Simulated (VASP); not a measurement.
```xyz
6
Lattice="-2.7686 2.8689 4.8791 2.7686 -2.8689 4.8791 2.7686 2.8689 -4.8791" Properties=species:S:1:pos:R:3 pbc="T T T"
Si     4.1529     0.0000     0.0000
Si     1.3843     0.0000     0.0000
S      2.7686     1.7060     3.7372
S      2.7686     1.1629    -1.1419
S      0.0000     1.7060     6.0210
S      0.0000     1.1629     1.1419
```

These are PBEsol GGA, VASP's PBE PAW potentials (set 64) (plane waves; VASP 6.6.1) values and carry that method's errors. Run with 400 eV cut-off, 6×6×6 Γ-centred mesh, Gaussian smearing of 0.010 eV, potentials Si S.

Tensors are in the Cartesian frame of the cell as typed. Without a dispersion term in the relaxation, distances and binding between the weakly bound layers, chains or molecules are unreliable, and so is what depends on them.

Give the electronic dielectric tensor ε∞ (DFPT, local fields included).

```
4.96  0.00  0.00
0.00  3.31  0.00
0.00  0.00  3.53
```

Give the Born effective charges.

| atom | Z*xx | Z*yy | Z*zz | mean |
|---|---|---|---|---|
| Si1 | 4.26 | 1.31 | 1.40 | 2.32 |
| Si2 | 4.26 | 1.31 | 1.40 | 2.32 |
| S3 | -2.13 | -0.66 | -0.70 | -1.16 |
| S4 | -2.13 | -0.66 | -0.70 | -1.16 |
| S5 | -2.13 | -0.66 | -0.70 | -1.16 |
| S6 | -2.13 | -0.66 | -0.70 | -1.16 |

The compound is SiS2 in the sg72 structure. It was relaxed first.
